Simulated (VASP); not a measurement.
Here is the system:

```yaml
crystal:
  lattice:
    - [0.00000, 2.31583, 2.31583]
    - [2.31583, 0.00000, 2.31583]
    - [2.31583, 2.31583, 0.00000]
  atoms:
    - { symbol: B, position: [0.00000, 0.00000, 0.00000] }
    - { symbol: P, position: [0.25000, 0.25000, 0.25000] }
```

These are optB86b-vdW, VASP's PBE PAW potentials (set 64) (plane waves; VASP) values and carry that method's errors. Settings: 520 eV cut-off, 10×10×10 Γ-centred mesh, Gaussian smearing of 0.050 eV, potentials B P.

Q: The job: BP (zinc blende), 2 atoms, optB86b-vdW, static run, 520 eV, 10×10×10 Γ-centred mesh. Roughly how much core time does it take on a busy server core?

A: About 10 core-seconds (one run on a shared machine, a rough figure). It had 47 irreducible k-points, 8 bands, up to 692 plane waves and 13 electronic steps.

The compound is BP in the zinc blende structure. This cell is one point of a volume scan, at 1.06 of the reference volume.
